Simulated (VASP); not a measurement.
All values below come from PBE GGA + U (Dudarev), VASP's PBE PAW potentials (set 64) (plane waves; VASP).

The input files of a VASP run:

**POSCAR**
```
WSi2
1.0
 -1.5995660000   1.6183030000   3.9922270000
  1.5995660000  -1.6183030000   3.9922270000
  1.5995660000   1.6183030000  -3.9922270000
Si W
2 1
Cartesian
 -0.0000000000   0.0000000000   5.3096619100
  0.0000000000   0.0000000000   2.6747920900
  0.0973559850  -0.0000000000   0.0000000000
```

INCAR:
```
ALGO=Normal
EDIFF=1E-6
ENCUT=400
GGA=PE
ISIF=2
ISMEAR=1
LASPH=.True.
LCHARG=.False.
LDAU=.True.
LDAUJ=0 0
LDAUL=-1 2
LDAUPRINT=1
LDAUTYPE=2
LDAUU=0 4.0
LMAXMIX=6
LORBIT=10
LREAL=.False.
LWAVE=.False.
NELM=100
PREC=Accurate
SIGMA=0.1
SYSTEM=WSi2
```

File KPOINTS:
```
Automatic mesh
0
Gamma
12 12 12
0 0 0
```

POTCAR, in this order: Si W_sv (PBE.64 set). Program: vasp_std.

### Question
What will the output report for the number of irreducible k-points (NKPTS), number of bands (NBANDS), largest plane-wave count, number of space-group operations, FFT grid (NGX, NGY, NGZ)?

### Answer

```
Quantity                                       Value
--------------------------------------  ------------
number of irreducible k-points (NKPTS)           280
number of bands (NBANDS)                          15
largest plane-wave count                         773
number of space-group operations                   4
FFT grid (NGX, NGY, NGZ)                30 × 30 × 30
```

The compound is WSi2 in a distorted MoSi2 type structure: the cell is strained to orthorhombic and the W atom is shifted off its site along x, which lowers the symmetry to Imm2. The cell was not relaxed at this level. The run is one of a series of settings (LDAU = .TRUE., LDAUJ = 0 0, LDAUL = -1 2, LDAUTYPE = 2, LDAUU = 0 4.0 against the base run), some of them coarse on purpose.
